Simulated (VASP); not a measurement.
# TePd (Pm-3m) in VASP: notebook, part 2 of 2

VASP 6.6.1.

### Step 4. Single point, PBE

This run uses another cell than the first one, of 23.94 Å³/atom, 0.980 times its volume.

File INCAR:

```
  PREC = Accurate
  ENCUT = 500
  EDIFF = 1E-6
  ISMEAR = -1
  SIGMA = 0.03
  LREAL = F
  LASPH = T
  NELM = 120
  ALGO = Normal
  ISIF = 2
  LWAVE = F
  LCHARG = F
  GGA = PE
  NBANDS = 15
  GGA_COMPAT = F
```

File KPOINTS:

```
regular mesh
0
Gamma
  4 4 4
```

File POSCAR:

```
TePd
1.0
    3.6310931200      0.0000000000      0.0000000000
    0.0000000000      3.6310931200      0.0000000000
    0.0000000000      0.0000000000      3.6310931200
Pd Te
1 1
Direct
    0.0000000000      0.0000000000      0.0000000000
    0.5000000000      0.5000000000      0.5000000000
```

Potentials or basis: VASP PAW PBE potentials, release 64 (Pd, Te).

The run is started by

```sh
cat potpaw_PBE.64/Pd/POTCAR potpaw_PBE.64/Te/POTCAR > POTCAR
mpirun -np 1 vasp_std > vasp.out
```

OUTCAR:

```text
PREC = Accurate
   ENCUT = 500
   EDIFF = 1E-6
   ISMEAR = -1
   LREAL = F
   LASPH = T
   NELM = 120
   ISIF = 2
   GGA = PE

 ion  position               nearest neighbor table
   1  0.000  0.000  0.000-   2 3.14   2 3.14   2 3.14   2 3.14   2 3.14   2 3.14   2 3.14   2 3.14

   2  0.500  0.500  0.500-   1 3.14   1 3.14   1 3.14   1 3.14   1 3.14   1 3.14   1 3.14   1 3.14

  LATTYP: Found a simple cubic cell.
 ALAT       =     3.6310931200

  Lattice vectors:

 A1 = (   3.6310931200,   0.0000000000,   0.0000000000)
 A2 = (   0.0000000000,   3.6310931200,   0.0000000000)
 A3 = (   0.0000000000,   0.0000000000,   3.6310931200)

Analysis of symmetry for initial positions (statically):
=====================================================================
 Subroutine PRICEL returns:
 Original cell was already a primitive cell.

 Routine SETGRP: Setting up the symmetry group for a
 simple cubic supercell.

 Subroutine GETGRP returns: Found 48 space group operations
 (whereof 48 operations were pure point group operations)
 out of a pool of 48 trial point group operations.

The static configuration has the point symmetry O_h .

Analysis of symmetry for dynamics (positions and initial velocities):
=====================================================================
 Subroutine PRICEL returns:
 Original cell was already a primitive cell.

 Routine SETGRP: Setting up the symmetry group for a
 simple cubic supercell.

 Subroutine GETGRP returns: Found 48 space group operations
 (whereof 48 operations were pure point group operations)
 out of a pool of 48 trial point group operations.

The dynamic configuration has the point symmetry O_h .

 Subroutine INISYM returns: Found 48 space group operations
 (whereof 48 operations are pure point group operations),
 and found     1 'primitive' translations

----------------------------------------------------------------------------------------

                                     Primitive cell

  volume of cell :      47.8754

  direct lattice vectors                    reciprocal lattice vectors
     3.631093120  0.000000000  0.000000000     0.275399161  0.000000000  0.000000000
     0.000000000  3.631093120  0.000000000     0.000000000  0.275399161  0.000000000
     0.000000000  0.000000000  3.631093120     0.000000000  0.000000000  0.275399161

  length of vectors
     3.631093120  3.631093120  3.631093120     0.275399161  0.275399161  0.275399161

  position of ions in fractional coordinates (direct lattice)
     0.000000000  0.000000000  0.000000000
     0.500000000  0.500000000  0.500000000

  ion indices of the primitive-cell ions
   primitive index   ion index
                 1           1
                 2           2

----------------------------------------------------------------------------------------

 KPOINTS: regular mesh

Automatic generation of k-mesh.
 Grid dimensions read from file:
 generate k-points for:    4    4    4
[... 24 lines left out ...]
  0.250000  0.250000  0.000000     12.000000
  0.500000  0.250000  0.000000     12.000000
  0.500000  0.500000  0.000000      3.000000
  0.250000  0.250000  0.250000      8.000000
  0.500000  0.250000  0.250000     12.000000
  0.500000  0.500000  0.250000      6.000000
  0.500000  0.500000  0.500000      1.000000
   k-points           NKPTS =     10   k-points in BZ     NKDIM =     10   number of bands    NBANDS=     15
   number of dos      NEDOS =    301   number of ions     NIONS =      2
   total plane-waves  NPLWV =  21952
   dimension x,y,z NGX =    28 NGY =   28 NGZ =   28
   dimension x,y,z NGXF=    56 NGYF=   56 NGZF=   56
   ions per type =               1   1
   NGX,Y,Z   is equivalent  to a cutoff of  12.82, 12.82, 12.82 a.u.
   NGXF,Y,Z  is equivalent  to a cutoff of  25.64, 25.64, 25.64 a.u.
 SYSTEM =  unknown system
   PREC   = accura    normal or accurate (medium, high low for compatibility)
   ISTART =      0    job   : 0-new  1-cont  2-samecut
   ICHARG =      2    charge: 1-file 2-atom 10-const
   ISPIN  =      1    spin polarized calculation?
   LNONCOLLINEAR =      F non collinear calculations
   LSORBIT =      F    spin-orbit coupling
   LASPH  =      T    aspherical Exc in radial PAW
   ENCUT  =  500.0 eV  36.75 Ry    6.06 a.u.   6.62  6.62  6.62*2*pi/ulx,y,z
   NELM   =    120;   NELMIN=  2; NELMDL= -5     # of ELM steps
   EDIFF  = 0.1E-05   stopping-criterion for ELM
   LREAL  =      F    real-space projection
   EDIFFG = 0.1E-04   stopping-criterion for IOM
   NSW    =      0    number of steps for IOM
   IBRION =     -1    ionic relax: 0-MD 1-quasi-New 2-CG
   NFREE  =      0    steps in history (QN), initial steepest desc. (CG)
   ISIF   =      2    stress and relaxation
   ISYM   =      2    0-nonsym 1-usesym 2-fastsym
   POTIM  = 0.5000    time-step for ionic-motion
   TEBEG  =    0.0;   TEEND  =   0.0 temperature during run
   PSTRESS=    0.0 pullay stress
   NELECT =      16.0000    total number of electrons
   NUPDOWN=      -1.0000    fix difference up-down
   EMIN   =  10.00;   EMAX   =-10.00  energy-range for DOS
   EFERMI =   0.00;   METHOD = LEGACY
   ISMEAR =    -1;   SIGMA  =   0.03  broadening in eV -4-tet -1-fermi 0-gaus
   EFERMI_NEDOS =   21; number of points for ismear=-14 and -15
   IALGO  =     38    algorithm
   IMIX   =      4    mixing-type and parameters
     AMIX     =   0.40;   BMIX     =  1.00
     AMIX_MAG =   1.60;   BMIX_MAG =  1.00
  volume/ion in A,a.u.               =      23.94       161.54
  Fermi-wavevector in a.u.,A,eV,Ry     =   1.136085  2.146889 17.560887  1.290689
  Thomas-Fermi vector in A             =   2.272790
   LORBIT       =      0    0 simple, 1 ext, 2 COOP (PROOUT), +10 PAW based schemes
   GGA     = PE    functional components
   LHFCALC =     F    Hartree Fock is set to
   AEXX    =    0.0000 exact exchange contribution
   IVDW    =     0    specifies the selected vdW correction
   LEPSILON=     F    determine dielectric tensor
   LRPA    =     F    only Hartree local field effects (RPA)
 non-spin polarized calculation
  energy-cutoff  :      500.00
  volume of cell :       47.88
 maximum number of plane-waves:      1234
 NGX is ok and might be reduce to    28
   NGX = 13   NGY = 13   NGZ = 13

 number of electron      16.0000007 magnetization

 Free energy of the ion-electron system (eV)
  ---------------------------------------------------
  ext. energy  EPLUGINS =         0.00000000
  ---------------------------------------------------
  free energy    TOTEN  =        -8.43312205 eV

  energy without entropy =       -8.42739446  energy(sigma->0) =       -8.43025825

 E-fermi :   7.8838     XC(G=0): -10.6660

 val. band max:        7.0987617252   @ k =   0.2500   0.2500   0.2500
 cond. band min:       7.9367288838   @ k =   0.5000   0.5000   0.5000
 fundamental gap:      0.8379671587
 Fermi energy:         7.8838101929

 k-point     1 :       0.0000    0.0000    0.0000
  band No.  band energies     occupation
      1      -5.2895      2.00000
      2       4.6937      2.00000
      3       4.6937      2.00000
      4       5.6735      2.00000
      5       5.6735      2.00000
      6       5.6735      2.00000
      7       6.7125      2.00000
      8       6.7125      2.00000
      9       6.7125      2.00000
     10       8.8907      0.00000
     11      13.8080      0.00000
     12      13.8080      0.00000
     13      19.8632      0.00000
     14      19.8632      0.00000
[... 149 lines left out ...]
      2       2.6646      2.00000
      3       2.6646      2.00000
      4       2.6646      2.00000
      5       6.1506      2.00000
      6       6.1506      2.00000
      7       7.9367      0.29259
      8       7.9367      0.29259
      9       7.9367      0.29259
     10       9.6309      0.00000
     11       9.6309      0.00000
     12       9.6309      0.00000
     13      11.4063      0.00000
     14      24.9298      0.00000
     15      24.9299      0.00000

------------------------ aborting loop because EDIFF is reached ----------------------------------------

  FORCE on cell =-STRESS in cart. coord.  units (eV):
  Direction    XX          YY          ZZ          XY          YZ          ZX
  --------------------------------------------------------------------------------------
  -------------------------------------------------------------------------------------
  Total       -3.3394227     -3.3394227     -3.3394227     -0.0000000     -0.0000000     -0.0000000
  in kB     -111.7557362   -111.7557362   -111.7557362     -0.0000000     -0.0000000     -0.0000000
  external PRESSURE =    -111.7557362 kB  Pullay stress =       0.0000000 kB

 VOLUME and BASIS-vectors are now :
 -----------------------------------------------------------------------------
  energy-cutoff  :      500.00
  volume of cell :       47.88
      direct lattice vectors                 reciprocal lattice vectors
     3.631093120  0.000000000  0.000000000     0.275399161  0.000000000  0.000000000
     0.000000000  3.631093120  0.000000000     0.000000000  0.275399161  0.000000000
     0.000000000  0.000000000  3.631093120     0.000000000  0.000000000  0.275399161

 POSITION                                       TOTAL-FORCE (eV/Angst)
 -----------------------------------------------------------------------------------
      0.00000      0.00000      0.00000         0.000000      0.000000      0.000000
      1.81555      1.81555      1.81555         0.000000      0.000000      0.000000
 -----------------------------------------------------------------------------------
    total drift:                               -0.000000      0.000000     -0.000000

  FREE ENERGIE OF THE ION-ELECTRON SYSTEM (eV)
  ---------------------------------------------------
  free  energy   TOTEN  =        -8.4331220469 eV

  energy  without entropy=       -8.4273944556  energy(sigma->0) =       -8.43025825
```

OSZICAR:

```text
N       E                     dE             d eps       ncg     rms          rms(c)
DAV:   1     0.719635667211E+02    0.71964E+02   -0.67099E+03   300   0.894E+02
DAV:   2    -0.614287397494E+01   -0.78106E+02   -0.68381E+02   363   0.182E+02
DAV:   3    -0.847691892812E+01   -0.23340E+01   -0.23210E+01   370   0.325E+01
DAV:   4    -0.850291180706E+01   -0.25993E-01   -0.25992E-01   371   0.379E+00
DAV:   5    -0.850347756415E+01   -0.56576E-03   -0.56576E-03   370   0.558E-01    0.817E+00
DAV:   6    -0.844858977167E+01    0.54888E-01   -0.68297E-02   329   0.216E+00    0.522E+00
DAV:   7    -0.844938667078E+01   -0.79690E-03   -0.16186E-01   314   0.374E+00    0.262E+00
DAV:   8    -0.843408897885E+01    0.15298E-01   -0.31977E-02   321   0.181E+00    0.561E-01
DAV:   9    -0.843312836094E+01    0.96062E-03   -0.38767E-03   328   0.473E-01    0.196E-01
DAV:  10    -0.843313671660E+01   -0.83557E-05   -0.12602E-04   363   0.670E-02    0.920E-02
DAV:  11    -0.843312458519E+01    0.12131E-04   -0.19044E-05   328   0.326E-02    0.115E-01
DAV:  12    -0.843312137419E+01    0.32110E-05   -0.36482E-06   314   0.127E-02    0.817E-03
DAV:  13    -0.843312204693E+01   -0.67274E-06   -0.17608E-07   199   0.372E-03
   1 F= -.84331220E+01 E0= -.84302583E+01  d E =-.572759E-02
```

Run time: 14 s. Hardware: 1 thread of Intel Xeon 8259CL, shared host; peak memory 0.15 GiB.

What came out:

| Property | Result |
| --- | --- |
| Free energy | -8.4331 eV |
| Pressure | -11.2 GPa |
| Band gap on the k mesh | zero (band 8 reaches 9.10 eV, above the bottom of band 9 at 6.71 eV) |

Caveat: the k points lie up to 0.43 Å⁻¹ apart; spin-orbit coupling is left out, which moves the levels of the heavy elements.

### Step 5. Single point, PBE

This run uses another cell than the first one, of 23.94 Å³/atom, 0.980 times its volume.

File INCAR:

```
SYSTEM = TePd
ALGO = Normal
EDIFF = 1E-6
ENCUT = 500
GGA = PE
GGA_COMPAT = .False.
ISIF = 2
ISMEAR = -1
LASPH = .True.
LCHARG = .True.
LELF = .True.
LREAL = .False.
LVHAR = .True.
LWAVE = .False.
NBANDS = 15
NELM = 120
PREC = Accurate
SIGMA = 0.05
```

File KPOINTS:

```
k-points
0
Gamma
  7 7 7
  0 0 0
```

POSCAR is that of step 4.

The run is started by

```sh
cat potpaw_PBE.64/Pd/POTCAR potpaw_PBE.64/Te/POTCAR > POTCAR
mpirun -np 1 vasp_std > vasp.out
```

Run time: 23 s. Hardware: 1 thread of Intel Xeon 8259CL, shared host; peak memory 0.16 GiB.

It converged, with:

| Quantity | Value |
| --- | --- |
| Free energy | -8.3134 eV |
| Pressure | -10.6 GPa |
| Band gap on the k mesh | zero (band 8 reaches 8.97 eV, above the bottom of band 9 at 6.74 eV) |

Levels at points of the mesh, in eV from the Fermi level:
```csv
k point,band 5,band 6,band 7,band 8,band 9,band 10,band 11,band 12
"(0.00, 0.00, 0.00)",-2.03,-2.03,-0.86,-0.86,-0.86,1.28,6.20,6.20
```

Caveat: spin-orbit coupling is left out, which moves the levels of the heavy elements.

### Step 6. Summary

| cell | k mesh | smearing | gap on the mesh (eV) | pressure (GPa) |
| --- | --- | --- | --- | --- |
| a = 3.655 Å, 2 atoms | 7 × 7 × 7 | fermi-dirac 0.05 eV | none | -11.3 |
| a = 3.702 Å, 2 atoms | 7 × 7 × 7 | fermi-dirac 0.05 eV | none | -12.4 |
| a = 3.631 Å, 2 atoms | 4 × 4 × 4 | fermi-dirac 0.03 eV | none | -11.2 |
| a = 3.631 Å, 2 atoms | 7 × 7 × 7 | fermi-dirac 0.05 eV | none | -10.6 |

Alike in all rows: task single point; level PBE; potentials or basis VASP PAW PBE potentials, release 64 (Pd, Te); no spin polarisation; cutoff (eV) 500.

Caveats: some runs use coarse meshes; spin-orbit coupling is left out, which moves the levels of the heavy elements.

Total energies depend on the potentials used, so only differences within one code and one set of settings carry meaning.
